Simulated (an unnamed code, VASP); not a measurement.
# TaWSeSO2 (1T-TaO2 under 2H-WSSe, AB): VASP beside the unnamed code, part 2 of 2

One calculation is typed for both programs; each brings its own data sets. How far apart do they land? The structure shown is the end of the unnamed-code relaxation below.

VASP 6.6.1 and the unnamed code.

So far: The starting structure; the unnamed code: relaxation, PBE with D3(BJ).

## Step 3: VASP: single point, PBE with D3(BJ)

Level of this step: PBE with D3(BJ), spin-polarised from a ferromagnetic start; plane waves and PAW (O, Ta_pv, Se, W, S) (VASP).

The same cell, functional, mesh and smearing now go to VASP, with its own data sets.

Lines of VASP's logs that name or quote its potential files are left out.

INCAR reads:

```
SYSTEM = TaWSeSO2
PREC = Accurate
ENCUT = 520
EDIFF = 1E-06
NELM = 200
ISMEAR = -1
SIGMA = 0.05
LREAL = .FALSE.
ALGO = Normal
GGA = PE
IVDW = 12
NBANDS = 30
ISPIN = 2
MAGMOM = 0.04 0.04 0.4 0 0 0
LASPH = .TRUE.
LMAXMIX = 4
LORBIT = 11
LWAVE = .FALSE.
LCHARG = .FALSE.
ISIF = 2
LDIPOL = .TRUE.
IDIPOL = 3
DIPOL = 0.5 0.5 0.494
LVHAR = .TRUE.
GGA_COMPAT = .FALSE.
NELMDL = -8
KPAR = 2
```

POSCAR reads:

```
TaWSeSO2
1.0
    3.1642148838      0.0000000000      0.0000000000
   -1.5821074419      2.7402904724      0.0000000000
    0.0000000000      0.0000000000     49.1573824675
O Ta Se W S
2 1 1 1 1
Direct
    0.6666666667      0.3333333333      0.4170008032
    0.3333333333      0.6666666667      0.4582093227
    0.0000000000      0.0000000000      0.4377136240
    0.6666666667      0.3333333333      0.5172062063
    0.3333333333      0.6666666667      0.5525509709
    0.6666666667      0.3333333333      0.5843626558
```

KPOINTS reads:

```
Automatic mesh
0
Gamma
12 12 1
0 0 0
```

The projector-augmented-wave data sets are O, Ta_pv, Se, W and S (PBE family, release 64).

Run with:

```sh
$ mpirun -np 2 vasp_std
```

Numbers of over 12 decimals in the logs are rounded to 6 here.

Log:

```text
[banner, memory and clock lines left out]
running    2 mpi-ranks, on    1 nodes
 distrk:  each k-point on    1 cores,    2 groups
 distr:  one band on    1 cores,    1 groups

 POSCAR found type information on POSCAR O TaSeW S
 POSCAR found :  5 types and       6 ions
 LDA part: xc-table for (Slater+PW92), standard interpolation
 POSCAR, INCAR and KPOINTS ok, starting setup
 FFT: planning ... GRIDC
 FFT: planning ... GRID_SOFT
 FFT: planning ... GRID
 WAVECAR not read
 entering main loop
       N       E                     dE             d eps       ncg     rms          rms(c)
DAV:   1     0.324739842400E+03    0.32474E+03   -0.16625E+04  2688   0.101E+03
DAV:   2    -0.957604772057E+01   -0.33432E+03   -0.32224E+03  3348   0.231E+02
DAV:   3    -0.563389215452E+02   -0.46763E+02   -0.46335E+02  2960   0.927E+01
DAV:   4    -0.574821360876E+02   -0.11432E+01   -0.11316E+01  3010   0.159E+01
DAV:   5    -0.575065073214E+02   -0.24371E-01   -0.24296E-01  3068   0.225E+00
DAV:   6    -0.575072219033E+02   -0.71458E-03   -0.71437E-03  3006   0.383E-01
DAV:   7    -0.575072487777E+02   -0.26874E-04   -0.26872E-04  3116   0.687E-02
DAV:   8    -0.575072500227E+02   -0.12450E-05   -0.12451E-05  3018   0.142E-02    0.372E+01
DAV:   9    -0.515376962412E+02    0.59696E+01   -0.31512E+01  2594   0.307E+01    0.156E+01
DAV:  10    -0.512403197294E+02    0.29738E+00   -0.42450E+00  2692   0.125E+01    0.970E+00
DAV:  11    -0.510797970936E+02    0.16052E+00   -0.64012E-01  2826   0.559E+00    0.168E+00
DAV:  12    -0.510359149049E+02    0.43882E-01   -0.71630E-02  2932   0.157E+00    0.854E-01
DAV:  13    -0.509864475812E+02    0.49467E-01   -0.12439E-02  2810   0.557E-01    0.693E-01
DAV:  14    -0.509622007617E+02    0.24247E-01   -0.87621E-03  2798   0.485E-01    0.458E-01
[...]
DAV:  25    -0.511110129329E+02   -0.50670E-02   -0.70430E-04  2566   0.800E-02    0.661E-02
DAV:  26    -0.511121296978E+02   -0.11168E-02   -0.21966E-04  2716   0.513E-02    0.391E-02
DAV:  27    -0.511189211540E+02   -0.67915E-02   -0.31357E-05  2798   0.302E-02    0.224E-02
DAV:  28    -0.511277428775E+02   -0.88217E-02   -0.12439E-05  2816   0.177E-02    0.138E-02
DAV:  29    -0.511286919454E+02   -0.94907E-03   -0.23655E-06  2476   0.967E-03    0.820E-03
DAV:  30    -0.511289478675E+02   -0.25592E-03   -0.19344E-06  2212   0.692E-03    0.402E-03
DAV:  31    -0.511290282957E+02   -0.80428E-04   -0.78701E-07  2124   0.453E-03    0.198E-03
DAV:  32    -0.511290279898E+02    0.30588E-06   -0.41953E-07  2002   0.298E-03
   1 F= -.52807264E+02 E0= -.52803204E+02  d E =-.811888E-02  mag=     0.9905
```

OUTCAR, selected parts (step 3):

```text
ion  position               nearest neighbor table
   1  0.667  0.333  0.417-   3 2.09   3 2.09   3 2.09
   2  0.333  0.667  0.458-   3 2.09   3 2.09   3 2.09
   3  0.000  0.000  0.438-   2 2.09   2 2.09   2 2.09   1 2.09   1 2.09   1 2.09
   4  0.667  0.333  0.517-   5 2.52   5 2.52   5 2.52
   5  0.333  0.667  0.553-   6 2.40   6 2.40   6 2.40   4 2.52   4 2.52   4 2.52
   6  0.667  0.333  0.584-   5 2.40   5 2.40   5 2.40

  LATTYP: Found a hexagonal cell.
 ALAT       =     3.1642148838
 C/A-ratio  =    15.5354121868

 Subroutine GETGRP returns: Found  6 space group operations
 (whereof  6 operations were pure point group operations)

The static configuration has the point symmetry C_3v.

 Found     19 irreducible k-points:

   k-points           NKPTS =     19   k-points in BZ     NKDIM =     19   number of bands    NBANDS=     30

   dimension x,y,z NGX =    24 NGY =   24 NGZ =  378
   dimension x,y,z NGXF=    48 NGYF=   48 NGZF=  756

   ENCUT  =  520.0 eV  38.22 Ry    6.18 a.u.   5.88  5.88 91.40*2*pi/ulx,y,z

   NELECT =      41.0000    total number of electrons

 k-points in reciprocal lattice and weights: Automatic mesh
   0.00000000  0.00000000  0.00000000       0.007
   0.08333333  0.00000000  0.00000000       0.042
   0.16666667 -0.00000000  0.00000000       0.042
   0.25000000  0.00000000  0.00000000       0.042
   0.33333333  0.00000000  0.00000000       0.042
   0.41666667 -0.00000000  0.00000000       0.042
   0.50000000  0.00000000  0.00000000       0.021
   0.08333333  0.08333333  0.00000000       0.042
   0.16666667  0.08333333  0.00000000       0.083
[...]
0.33333333  0.25000000  0.00000000       0.083
   0.33333333  0.33333333  0.00000000       0.014

 dipolmoment           0.000000      0.000000      0.036100 electrons x Angstroem

 average (electrostatic) potential at core
       1 -79.8979       2 -79.9579       3 -47.6817       4 -61.2330       5 -48.5762
       6 -94.4191

 E-fermi :  -2.5180

 spin component 1
 k-point     1 :       0.0000    0.0000    0.0000
  band No.  band energies     occupation
    ...
     18      -4.0221      1.00000
     19      -4.0221      1.00000
     20      -3.3356      1.00000
     21      -3.0142      0.99995
     22      -3.0142      0.99995
     23      -1.6311      0.00000
     24       0.1260      0.00000
     25       0.1260      0.00000
     26       0.3965      0.00000
     27       0.3965      0.00000
    ...

 k-point     2 :       0.0833    0.0000    0.0000
  band No.  band energies     occupation
    ...
     18      -4.1876      1.00000
     19      -4.1008      1.00000
     20      -3.3495      1.00000
     21      -2.9659      0.99987
     22      -2.8234      0.99778
     23      -1.5212      0.00000
     24      -0.1181      0.00000
     25       0.0197      0.00000
     26       0.1418      0.00000
     27       0.4440      0.00000
    ...

 k-point     3 :       0.1667   -0.0000    0.0000
  band No.  band energies     occupation
    ...
     17      -5.2479      1.00000
     18      -4.4648      1.00000
     19      -4.3811      1.00000
     20      -3.5202      1.00000
     21      -2.9376      0.99977
     22      -2.3666      0.04614
     23      -1.3581      0.00000
     24      -0.7612      0.00000
     25      -0.1113      0.00000
     26      -0.0594      0.00000
    ...

 k-point     4 :       0.2500    0.0000    0.0000
  band No.  band energies     occupation
    ...
     17      -5.4265      1.00000
     18      -4.8028      1.00000
     19      -4.3460      1.00000
     20      -3.9341      1.00000
     21      -2.9674      0.99988
     22      -1.8500      0.00000
     23      -1.3467      0.00000
     24      -0.9644      0.00000
     25      -0.3380      0.00000
     26       0.2269      0.00000
    ...

 k-point     5 :       0.3333    0.0000    0.0000
  band No.  band energies     occupation
    ...
     17      -5.7682      1.00000
     18      -5.1247      1.00000
     19      -4.2434      1.00000
     20      -4.0240      1.00000
     21      -3.0270      0.99996
     22      -1.4395      0.00000
     23      -1.4233      0.00000
     24      -0.7037      0.00000
     25      -0.3411      0.00000
     26       0.6469      0.00000
    ...

 k-point     6 :       0.4167   -0.0000    0.0000
  band No.  band energies     occupation
    ...
     17      -6.0142      1.00000
     18      -5.2807      1.00000
     19      -4.1342      1.00000
     20      -3.8151      1.00000
     21      -3.1058      0.99999
     22      -1.5505      0.00000
     23      -1.1558      0.00000
     24      -0.2203      0.00000
     25      -0.1394      0.00000
     26       0.9495      0.00000
    ...

 Edisp (eV)   -1.67824

  Total      -0.00234    -0.00234    -0.11432     0.00000     0.00000     0.00000
  in kB      -0.00878    -0.00878    -0.42970     0.00000     0.00000     0.00000
  external pressure =       -0.15 kB  Pullay stress =        0.00 kB

  energy-cutoff  :      520.00
  volume of cell :      426.24
      direct lattice vectors                 reciprocal lattice vectors
     3.164214884  0.000000000  0.000000000     0.316034162  0.182462409  0.000000000
    -1.582107442  2.740290472  0.000000000     0.000000000  0.364924817  0.000000000
     0.000000000  0.000000000 49.157382467     0.000000000  0.000000000  0.020342824

 POSITION                                       TOTAL-FORCE (eV/Angst)
 -----------------------------------------------------------------------------------
      1.58211      0.91343     20.49867        -0.000000     -0.000000     -0.044311
     -0.00000      1.82686     22.52437         0.000000     -0.000000      0.047665
      0.00000      0.00000     21.51686        -0.000000      0.000000     -0.003917
      1.58211      0.91343     25.42450         0.000000      0.000000      0.034360
     -0.00000      1.82686     27.16196        -0.000000      0.000000      0.024193
      1.58211      0.91343     28.72574        -0.000000      0.000000     -0.057990
 -----------------------------------------------------------------------------------
    total drift:                                0.000000      0.000000      0.000414

  FREE ENERGIE OF THE ION-ELECTRON SYSTEM (eV)
  ---------------------------------------------------
  free  energy   TOTEN  =       -52.8072637702 eV

  energy  without entropy=      -52.7991448867  energy(sigma->0) =      -52.80320433

 vacuum level on the upper side and lower side of the slab         2.718         1.960

 total charge
# of ion       s       p       d       tot
------------------------------------------
    1        1.568   3.467   0.000   5.035
    2        1.570   3.471   0.000   5.040
    3        0.299   6.243   2.196   8.738
    4        1.479   2.367   0.074   3.921
    5        0.559   0.691   4.259   5.509
    6        1.358   2.362   0.000   3.720
--------------------------------------------------
tot          6.833  18.602   6.529  31.964

 magnetization (x)
# of ion       s       p       d       tot
------------------------------------------
    1        0.001   0.025   0.000   0.027
    2        0.001   0.025   0.000   0.026
    3        0.024   0.005   0.686   0.715
    4        0.000   0.000   0.000   0.001
    5        0.000   0.000   0.002   0.002
    6        0.000   0.000   0.000   0.000
--------------------------------------------------
tot          0.027   0.056   0.688   0.771

[... 6 further parts left out ...]
```

The cell holds one magnetic atom, so no antiferromagnetic order fits into it.

## Step 4: Differences

Known differences besides the potentials themselves: VASP starts from the moments at which the unnamed code ended; the unnamed code cuts the interaction across the vacuum, VASP repeats the sheet with a dipole correction (LDIPOL); the data sets hold 61 valence electrons in the unnamed code (on its default PAW (the set named soft_2) files) and 41 in VASP; the cutoff is 420 eV in the unnamed code and 520 eV in VASP; site moments are counted in spheres of each program's own size. Total energies have different zeros and are not compared.

The two programs side by side:

```csv
quantity,unnamed code,VASP,difference
total moment (μB),0.99,0.99,0.00
moment on Ta3 (μB),0.40,0.71,-0.31
```

Forces (eV/Å; atoms numbered as in POSCAR):

```csv
atom,"unnamed code x, y, z","VASP x, y, z"
O1,"0.000, 0.000, 0.000","0.000, 0.000, -0.044"
O2,"0.000, 0.000, -0.001","0.000, 0.000, 0.048"
Ta3,"0.000, 0.000, 0.000","0.000, 0.000, -0.004"
Se4,"0.000, 0.000, 0.001","0.000, 0.000, 0.034"
W5,"0.000, 0.000, 0.002","0.000, 0.000, 0.024"
S6,"0.000, 0.000, -0.003","0.000, 0.000, -0.058"
```

The forces differ by 22 meV/Å r.m.s., where the r.m.s. force is 0.001 eV/Å in the unnamed code and 0.023 eV/Å in VASP: the atoms lie near their places of rest in the unnamed code, so a percentage would say little (all taken over all components). Where the cell holds vacuum, a pressure given here is an average over it and none of the material. The total moments and the pattern agree; the site moments differ because the programs count them in spheres of different size.

## Step 5: Summary of results

| Quantity | Value |
| --- | --- |
| r.m.s. force difference (single point, PBE with D3(BJ)) | 22 meV/Å |

What this shows: The r.m.s. force difference is 22 meV/Å (single point, PBE with D3(BJ)), beyond the 12 meV/Å picked in this series as the mark of a large difference. The data sets hold unlike numbers of valence electrons (61 in the unnamed code and 41 in VASP), so part of the differences may come from the potentials. What causes the difference of the single point, PBE with D3(BJ) pair stays open here. How closely two codes agree says nothing of how well the functional describes the real material.

[Lines on the potential files, build, host, timing and source positions are cut from VASP's logs without a mark.]

[Logs are printed without paths, hosts, clocks, repeated set-up lines and the standing remarks that a program may print on its own settings, such as how far it seeks lower states.]

[Hosts, paths, dates, database ids (printed as entryN), source tags and the programs' standing remarks are cut or masked in the printed files.]

[VASP runs that did not converge can be left out without a line of their own.]
